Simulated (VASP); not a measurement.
OSZICAR of a VASP run on Zn$_{36}$O$_{36}$:

### OSZICAR
```
       N       E                     dE             d eps       ncg     rms          rms(c)
DAV:   1    -0.409360857142E+03   -0.40936E+03   -0.24316E+01   948   0.430E+01    0.103E+01
DAV:   2    -0.409180226874E+03    0.18063E+00   -0.11444E+01   948   0.141E+01    0.345E+00
DAV:   3    -0.409209679362E+03   -0.29452E-01   -0.93932E-01  1028   0.410E+00    0.191E+00
DAV:   4    -0.409212914475E+03   -0.32351E-02   -0.13126E-01   872   0.791E-01    0.109E+00
DAV:   5    -0.409207913878E+03    0.50006E-02   -0.33295E-03  1120   0.270E-01    0.644E-01
DAV:   6    -0.409206059025E+03    0.18549E-02   -0.13893E-03  1048   0.135E-01    0.387E-01
DAV:   7    -0.409205540611E+03    0.51841E-03   -0.66736E-04   912   0.605E-02    0.233E-01
DAV:   8    -0.409205370328E+03    0.17028E-03   -0.11555E-04   784   0.329E-02    0.135E-01
DAV:   9    -0.409205312409E+03    0.57919E-04   -0.37670E-05   696   0.215E-02    0.797E-02
DAV:  10    -0.409205291370E+03    0.21039E-04   -0.17392E-05   520   0.184E-02    0.475E-02
DAV:  11    -0.409205283526E+03    0.78436E-05   -0.12641E-05   496   0.171E-02
   1 F= -.40920528E+03 E0= -.40920528E+03  d E =-.109691E-15
```

### Question
Which electronic solver shows in the log?

### Answer
It is blocked Davidson (ALGO = Normal, or the opening steps of other solvers). The INCAR had ALGO = Normal.

### Question
Can the final energy be trusted as converged?

### Answer
Self-consistency was reached. It stopped with EDIFF = 1E-5, NELM = 50 (HSE06 screened hybrid, plane waves, VASP's PBE PAW potentials (set 64)).  The supercell is sampled at Γ alone, which is coarse: total energies, pressure and levels can be off, energies of defects by several tenths of an eV.

The cell is a supercell of wurtzite ZnO, the stable phase at ambient conditions. The cell's shape comes from a PBE relaxation.
